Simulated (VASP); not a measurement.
OSZICAR of a VASP run on MgTe:

OSZICAR:
```
...
DAV:  10    -0.489443766440E+02   -0.57365E-04   -0.17758E-05   262   0.137E-02    0.123E-02
DAV:  11    -0.489444136835E+02   -0.37040E-04   -0.48394E-06   244   0.728E-03    0.554E-03
DAV:  12    -0.489444392009E+02   -0.25517E-04   -0.28457E-06   221   0.503E-03    0.378E-03
DAV:  13    -0.489444619034E+02   -0.22703E-04   -0.29658E-06   234   0.425E-03    0.497E-03
DAV:  14    -0.489444688850E+02   -0.69816E-05   -0.70990E-07   240   0.194E-03
   7 F= -.48944469E+02 E0= -.48944469E+02  d E =-.513270E+00
       N       E                     dE             d eps       ncg     rms          rms(c)
DAV:   1    -0.490052280951E+02   -0.60766E-01   -0.91126E+00   336   0.102E+01    0.182E+00
DAV:   2    -0.490522944146E+02   -0.47066E-01   -0.50963E-01   400   0.234E+00    0.510E-01
DAV:   3    -0.490509358149E+02    0.13586E-02   -0.10814E-02   384   0.434E-01    0.448E-01
DAV:   4    -0.490505267485E+02    0.40907E-03   -0.31774E-03   389   0.203E-01    0.221E-01
DAV:   5    -0.490507555290E+02   -0.22878E-03   -0.13791E-03   384   0.117E-01    0.473E-02
DAV:   6    -0.490508028807E+02   -0.47352E-04   -0.13334E-04   374   0.403E-02    0.695E-02
DAV:   7    -0.490508360752E+02   -0.33195E-04   -0.13155E-05   247   0.149E-02    0.274E-02
DAV:   8    -0.490508876245E+02   -0.51549E-04   -0.40001E-05   298   0.225E-02    0.223E-02
DAV:   9    -0.490508909776E+02   -0.33530E-05   -0.57352E-06   254   0.882E-03
   8 F= -.49050891E+02 E0= -.49050891E+02  d E =-.106422E+00
       N       E                     dE             d eps       ncg     rms          rms(c)
DAV:   1    -0.490519089180E+02   -0.10213E-02   -0.36483E-01   336   0.204E+00    0.347E-01
DAV:   2    -0.490537488634E+02   -0.18399E-02   -0.19734E-02   399   0.462E-01    0.115E-01
DAV:   3    -0.490537039069E+02    0.44957E-04   -0.40178E-04   392   0.842E-02    0.992E-02
DAV:   4    -0.490536960073E+02    0.78996E-05   -0.12785E-04   396   0.410E-02    0.488E-02
DAV:   5    -0.490537169699E+02   -0.20963E-04   -0.60620E-05   367   0.244E-02    0.999E-03
DAV:   6    -0.490537270603E+02   -0.10090E-04   -0.62467E-06   234   0.946E-03    0.945E-03
DAV:   7    -0.490537358577E+02   -0.87974E-05   -0.15756E-06   218   0.481E-03
   9 F= -.49053736E+02 E0= -.49053736E+02  d E =-.109267E+00
       N       E                     dE             d eps       ncg     rms          rms(c)
DAV:   1    -0.490727252572E+02   -0.18998E-01   -0.98789E-01   328   0.336E+00    0.490E-01
DAV:   2    -0.490774685226E+02   -0.47433E-02   -0.54087E-02   398   0.744E-01    0.190E-01
DAV:   3    -0.490773793188E+02    0.89204E-04   -0.11711E-03   392   0.137E-01    0.164E-01
DAV:   4    -0.490773467660E+02    0.32553E-04   -0.13968E-04   406   0.445E-02    0.100E-01
DAV:   5    -0.490773554075E+02   -0.86414E-05   -0.22843E-04   374   0.510E-02    0.235E-02
DAV:   6    -0.490773599769E+02   -0.45695E-05   -0.32733E-05   367   0.175E-02
  10 F= -.49077360E+02 E0= -.49077360E+02  d E =-.236241E-01
       N       E                     dE             d eps       ncg     rms          rms(c)
DAV:   1    -0.490789163023E+02   -0.15609E-02   -0.52035E+00   328   0.772E+00    0.121E+00
DAV:   2    -0.491041891548E+02   -0.25273E-01   -0.28912E-01   390   0.172E+00    0.445E-01
DAV:   3    -0.491037204878E+02    0.46867E-03   -0.62767E-03   400   0.317E-01    0.386E-01
DAV:   4    -0.491035418031E+02    0.17868E-03   -0.73836E-04   388   0.103E-01    0.236E-01
DAV:   5    -0.491035659501E+02   -0.24147E-04   -0.11853E-03   382   0.116E-01    0.551E-02
DAV:   6    -0.491035886300E+02   -0.22680E-04   -0.16985E-04   392   0.392E-02    0.626E-02
DAV:   7    -0.491035982600E+02   -0.96300E-05   -0.24349E-05   284   0.210E-02
  11 F= -.49103598E+02 E0= -.49103598E+02  d E =-.498624E-01
       N       E                     dE             d eps       ncg     rms          rms(c)
DAV:   1    -0.491208994085E+02   -0.17311E-01   -0.80928E-01   328   0.318E+00    0.554E-01
DAV:   2    -0.491246213754E+02   -0.37220E-02   -0.37839E-02   390   0.657E-01    0.203E-01
DAV:   3    -0.491246881386E+02   -0.66763E-04   -0.87188E-04   422   0.124E-01    0.168E-01
DAV:   4    -0.491247977199E+02   -0.10958E-03   -0.28281E-04   389   0.618E-02    0.752E-02
DAV:   5    -0.491248687997E+02   -0.71080E-04   -0.11552E-04   392   0.361E-02    0.224E-02
DAV:   6    -0.491248712243E+02   -0.24246E-05   -0.67023E-06   242   0.108E-02
  12 F= -.49124871E+02 E0= -.49124871E+02  d E =-.212730E-01
       N       E                     dE             d eps       ncg     rms          rms(c)
DAV:   1    -0.491301265439E+02   -0.52577E-02   -0.10869E+00   328   0.369E+00    0.643E-01
DAV:   2    -0.491350886922E+02   -0.49621E-02   -0.50601E-02   390   0.761E-01    0.236E-01
DAV:   3    -0.491351723344E+02   -0.83642E-04   -0.11675E-03   422   0.143E-01    0.194E-01
DAV:   4    -0.491353071858E+02   -0.13485E-03   -0.36814E-04   388   0.709E-02    0.871E-02
DAV:   5    -0.491353916826E+02   -0.84497E-04   -0.15661E-04   392   0.422E-02    0.251E-02
DAV:   6    -0.491353926276E+02   -0.94502E-06   -0.92303E-06   253   0.126E-02
  13 F= -.49135393E+02 E0= -.49135393E+02  d E =-.317944E-01
       N       E                     dE             d eps       ncg     rms          rms(c)
DAV:   1    -0.491354939182E+02   -0.10224E-03   -0.38613E-02   328   0.696E-01    0.122E-01
DAV:   2    -0.491356819145E+02   -0.18800E-03   -0.18404E-03   390   0.145E-01    0.418E-02
DAV:   3    -0.491356888532E+02   -0.69387E-05   -0.39838E-05   341   0.274E-02    0.329E-02
DAV:   4    -0.491356996397E+02   -0.10786E-04   -0.20241E-05   260   0.176E-02    0.139E-02
DAV:   5    -0.491357054183E+02   -0.57786E-05   -0.74885E-06   211   0.100E-02
  14 F= -.49135705E+02 E0= -.49135705E+02  d E =-.321072E-01
       N       E                     dE             d eps       ncg     rms          rms(c)
DAV:   1    -0.491384077106E+02   -0.27081E-02   -0.30476E-01   328   0.201E+00    0.322E-01
DAV:   2    -0.491399356298E+02   -0.15279E-02   -0.16892E-02   398   0.437E-01    0.120E-01
DAV:   3    -0.491399648755E+02   -0.29246E-04   -0.55129E-04   416   0.911E-02    0.937E-02
DAV:   4    -0.491399801128E+02   -0.15237E-04   -0.41710E-05   392   0.276E-02    0.561E-02
DAV:   5    -0.491399911846E+02   -0.11072E-04   -0.14943E-04   382   0.469E-02    0.233E-02
DAV:   6    -0.491399957874E+02   -0.46028E-05   -0.31948E-05   343   0.173E-02
  15 F= -.49139996E+02 E0= -.49139996E+02  d E =-.429037E-02
       N       E                     dE             d eps       ncg     rms          rms(c)
DAV:   1    -0.491400410426E+02   -0.49858E-04   -0.76298E-03   330   0.318E-01    0.594E-02
DAV:   2    -0.491400826379E+02   -0.41595E-04   -0.43722E-04   399   0.699E-02    0.151E-02
DAV:   3    -0.491400862748E+02   -0.36369E-05   -0.11671E-05   263   0.149E-02    0.103E-02
DAV:   4    -0.491400922998E+02   -0.60250E-05   -0.59192E-06   218   0.101E-02
  16 F= -.49140092E+02 E0= -.49140092E+02  d E =-.438688E-02
       N       E                     dE             d eps       ncg     rms          rms(c)
DAV:   1    -0.491419738685E+02   -0.18876E-02   -0.25843E-01   330   0.175E+00    0.236E-01
DAV:   2    -0.491432907613E+02   -0.13169E-02   -0.13267E-02   383   0.362E-01    0.852E-02
DAV:   3    -0.491433109692E+02   -0.20208E-04   -0.25330E-04   391   0.634E-02    0.727E-02
DAV:   4    -0.491433474377E+02   -0.36469E-04   -0.80803E-05   378   0.331E-02    0.321E-02
DAV:   5    -0.491433716290E+02   -0.24191E-04   -0.46274E-05   391   0.225E-02    0.956E-03
DAV:   6    -0.491433778976E+02   -0.62686E-05   -0.78627E-06   218   0.972E-03
  17 F= -.49143378E+02 E0= -.49143378E+02  d E =-.328560E-02
       N       E                     dE             d eps       ncg     rms          rms(c)
DAV:   1    -0.491435601026E+02   -0.18847E-03   -0.23648E-01   330   0.167E+00    0.233E-01
DAV:   2    -0.491447733192E+02   -0.12132E-02   -0.12188E-02   383   0.347E-01    0.786E-02
DAV:   3    -0.491447930387E+02   -0.19719E-04   -0.23347E-04   383   0.609E-02    0.669E-02
DAV:   4    -0.491448271048E+02   -0.34066E-04   -0.74634E-05   378   0.318E-02    0.296E-02
DAV:   5    -0.491448483158E+02   -0.21211E-04   -0.41145E-05   375   0.214E-02    0.914E-03
DAV:   6    -0.491448527979E+02   -0.44821E-05   -0.66436E-06   210   0.887E-03
  18 F= -.49144853E+02 E0= -.49144853E+02  d E =-.476050E-02
       N       E                     dE             d eps       ncg     rms          rms(c)
DAV:   1    -0.491448018846E+02    0.46431E-04   -0.34359E-02   330   0.637E-01    0.922E-02
DAV:   2    -0.491449803090E+02   -0.17842E-03   -0.17752E-03   383   0.133E-01    0.278E-02
DAV:   3    -0.491449845139E+02   -0.42049E-05   -0.33775E-05   359   0.233E-02    0.235E-02
DAV:   4    -0.491449915862E+02   -0.70723E-05   -0.11711E-05   218   0.128E-02
  19 F= -.49144992E+02 E0= -.49144992E+02  d E =-.489929E-02
       N       E                     dE             d eps       ncg     rms          rms(c)
DAV:   1    -0.491462822883E+02   -0.12978E-02   -0.18169E-01   328   0.157E+00    0.216E-01
DAV:   2    -0.491471885097E+02   -0.90622E-03   -0.84501E-03   400   0.307E-01    0.913E-02
DAV:   3    -0.491472598929E+02   -0.71383E-04   -0.24423E-04   399   0.612E-02    0.720E-02
DAV:   4    -0.491473304317E+02   -0.70539E-04   -0.57880E-05   346   0.290E-02    0.389E-02
DAV:   5    -0.491473747126E+02   -0.44281E-04   -0.78829E-05   341   0.316E-02    0.110E-02
DAV:   6    -0.491473772463E+02   -0.25337E-05   -0.69109E-06   222   0.964E-03
  20 F= -.49147377E+02 E0= -.49147377E+02  d E =-.238566E-02
```

Task: Which electronic solver shows in the log?

Result: It is blocked Davidson (ALGO = Normal, or the opening steps of other solvers). The INCAR had ALGO = Normal.

Task: Can the final energy be trusted as converged?

Result: Self-consistency was reached. It stopped with EDIFF = 1E-5, NELM = 100, NSW = 50 and EDIFFG = -0.03 after 20 ionic steps (PBE GGA, plane waves, VASP's PBE PAW potentials (set 64)).

The cell is a thin slab with vacuum, built from MgTe (wurtzite): (110) face.
